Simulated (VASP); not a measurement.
A convergence study with VASP on MoS2 (2H layered): one setting is varied, all else stays as given below, so the limit is that of these other settings.

```
MoS2
1.0
    1.58000    -2.73664     0.00000
    1.58000     2.73664     0.00000
    0.00000     0.00000    12.30000
Mo S
2 4
Direct
  0.33333   0.66667   0.25000
  0.66667   0.33333   0.75000
  0.33333   0.66667   0.87900
  0.66667   0.33333   0.37900
  0.66667   0.33333   0.12100
  0.33333   0.66667   0.62100
```

Calculation: LDA (Ceperley-Alder, Perdew-Zunger), VASP's LDA PAW potentials (set 64) (plane waves; VASP 6.6.1). The tightest run used: 550 eV cut-off, 13×13×3 Monkhorst-Pack mesh, Gaussian smearing of 0.050 eV, potentials Mo_sv S.

Question: The settings run are 1×1×1 mesh; 2×2×1 mesh; 3×3×1 mesh; 4×4×1 mesh; 5×5×1 mesh; 6×6×1 mesh; 7×7×2 mesh; 8×8×2 mesh; 9×9×2 mesh; 10×10×2 mesh; 11×11×2 mesh; 12×12×3 mesh; 13×13×3 mesh. From which on does the stress (every component) stay within 0.1 GPa of the tightest run?

Answer: From 7×7×2 mesh on: it is off by 0.02 there and by no more than 0.1 in any finer run, while 6×6×1 mesh is off by 0.45.
| setting | E (eV/atom) | pressure (GPa) | largest force (eV/Å) | irreducible k-points | difference judged (GPa) |
|---|---|---|---|---|---|
| 1×1×1 mesh | -5.1472 | 16.21 | 5.222 | 1 | 37.49 |
| 2×2×1 mesh | -8.2488 | -7.85 | 1.010 | 2 | 2.10 |
| 3×3×1 mesh | -8.1368 | -6.58 | 1.050 | 3 | 0.45 |
| 4×4×1 mesh | -8.1305 | -6.46 | 0.815 | 6 | 0.54 |
| 5×5×1 mesh | -8.1369 | -6.60 | 0.823 | 5 | 0.46 |
| 6×6×1 mesh | -8.1368 | -6.59 | 0.830 | 12 | 0.45 |
| 7×7×2 mesh | -8.1429 | -6.77 | 0.801 | 8 | 0.02 |
| 8×8×2 mesh | -8.1428 | -6.76 | 0.801 | 20 | 0.00 |
| 9×9×2 mesh | -8.1427 | -6.76 | 0.801 | 12 | 0.01 |
| 10×10×2 mesh | -8.1427 | -6.76 | 0.801 | 30 | 0.01 |
| 11×11×2 mesh | -8.1427 | -6.76 | 0.801 | 16 | 0.01 |
| 12×12×3 mesh | -8.1427 | -6.76 | 0.801 | 84 | 0.00 |
| 13×13×3 mesh | -8.1427 | -6.76 | 0.801 | 42 | 0.00 |

Left out are rungs that failed or repeat a setting and relaxations that didn't move; long series are thinned to 24 rows.

The compound is MoS2 in the 2H layered structure. The cell was not relaxed at this level, forces remain on its atoms.
